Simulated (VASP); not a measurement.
All values below come from PBE GGA, VASP's PBE PAW potentials (set 64) (plane waves; VASP).

VASP ran on this input.

### POSCAR
```
Hf
10.2386280
  0.3107996501   0.0000000000   0.0000000000
 -0.1553998251   0.2691603797   0.0000000000
  0.0000000000   0.0000000000   1.0000000000
Hf
4
direct
  0.0108580000   0.0023110000  -0.0074750000
  0.0008100000   0.0024220000   0.4974680000
  0.3377790000   0.6702200000   0.2543280000
  0.6505540000   0.3250470000   0.7556790000
```

INCAR:
```
SYSTEM=Hf
PREC=Accurate; ENCUT=300; LREAL=.FALSE.
LASPH=.TRUE.
EDIFF=1E-6; NELM=100; ALGO=Normal
LMAXMIX=6
ISMEAR=-1; SIGMA=0.05
GGA=PE
ISIF=2
LWAVE=.FALSE.; LCHARG=.FALSE.
```

**KPOINTS**
```
Automatic mesh
0
Gamma
 7 7 2
```

POTCAR, in this order: Hf_pv (PBE.64 set). Program: vasp_std.

The resulting files:

OSZICAR:
```
       N       E                     dE             d eps       ncg     rms          rms(c)
DAV:   1     0.111260211528E+03    0.11126E+03   -0.17277E+04  2728   0.105E+03
DAV:   2    -0.335077630449E+02   -0.14477E+03   -0.14260E+03  2888   0.271E+02
DAV:   3    -0.407857642390E+02   -0.72780E+01   -0.70912E+01  3288   0.396E+01
DAV:   4    -0.409298574019E+02   -0.14409E+00   -0.14357E+00  2864   0.628E+00
DAV:   5    -0.409341899444E+02   -0.43325E-02   -0.43296E-02  3432   0.792E-01    0.928E+01
DAV:   6    -0.398702378233E+02    0.10640E+01   -0.13491E+00  2584   0.703E+00    0.540E+01
DAV:   7    -0.396357918843E+02    0.23445E+00   -0.32998E+00  3016   0.964E+00    0.728E+00
DAV:   8    -0.395098720282E+02    0.12592E+00   -0.19110E+00  3144   0.498E+00    0.380E+00
DAV:   9    -0.394970540787E+02    0.12818E-01   -0.19518E-01  3032   0.220E+00    0.181E+00
DAV:  10    -0.394924288826E+02    0.46252E-02   -0.86637E-02  3320   0.144E+00    0.958E-01
DAV:  11    -0.394911037950E+02    0.13251E-02   -0.19093E-02  3120   0.744E-01    0.276E-01
DAV:  12    -0.394910866555E+02    0.17140E-04   -0.26145E-03  3088   0.290E-01    0.180E-01
DAV:  13    -0.394910563181E+02    0.30337E-04   -0.32880E-04  3320   0.100E-01    0.108E-01
DAV:  14    -0.394910609910E+02   -0.46730E-05   -0.32769E-05  3056   0.339E-02    0.825E-02
DAV:  15    -0.394910536374E+02    0.73536E-05   -0.50557E-05  2872   0.407E-02    0.327E-02
DAV:  16    -0.394910528162E+02    0.82123E-06   -0.37971E-06  2416   0.119E-02
   1 F= -.39491053E+02 E0= -.39477114E+02  d E =-.278785E-01
```

### OUTCAR
```
------------------------ aborting loop because EDIFF is reached ----------------------------------------
  FORCE on cell =-STRESS in cart. coord.  units (eV):
  Direction    XX          YY          ZZ          XY          YZ          ZX
  --------------------------------------------------------------------------------------
  Total        0.4867146      0.2811598      0.2852936      0.1706804     -0.0428907     -0.0943309
  in kB        8.6849641      5.0170317      5.0907951      3.0456304     -0.7653437     -1.6832458
  external PRESSURE =       6.2642637 kB  Pullay stress =       0.0000000 kB
  volume of cell :       89.79
      direct lattice vectors                 reciprocal lattice vectors
     3.182162000  0.000000000  0.000000000     0.314251757  0.181433345  0.000000000
    -1.591081000  2.755833000  0.000000000     0.000000000  0.362866690  0.000000000
     0.000000000  0.000000000 10.238628000     0.000000000  0.000000000  0.097669336
 POSITION                                       TOTAL-FORCE (eV/Angst)
 -----------------------------------------------------------------------------------
      0.03087      0.00637     10.16209        -0.101155     -0.038847      0.538041
     -0.00128      0.00667      5.09339        -0.016889     -0.015237      0.156051
      0.00849      1.84701      2.60397         0.001919     -0.005435     -0.239304
      1.55299      0.89578      7.73712         0.116125      0.059519     -0.454788
 -----------------------------------------------------------------------------------
    total drift:                               -0.000539     -0.000630     -0.000734
  FREE ENERGIE OF THE ION-ELECTRON SYSTEM (eV)
  ---------------------------------------------------
  free  energy   TOTEN  =       -39.4910528162 eV

  energy  without entropy=      -39.4631742670  energy(sigma->0) =      -39.47711354
```
(Selected blocks of OUTCAR.)

At this cut-off the stress carries a Pulay error, which pulls relaxed volumes low.

The structure was generated: Hf was put into an ordered model structure, which need not be its known phase. The cell was not relaxed at this level, atoms are displaced from their ideal sites. The k-mesh is coarse (spacing up to 0.33 per Å, 2π included), so the numbers may not be converged in it. VASP warned that the highest band is occupied, so more bands are needed.
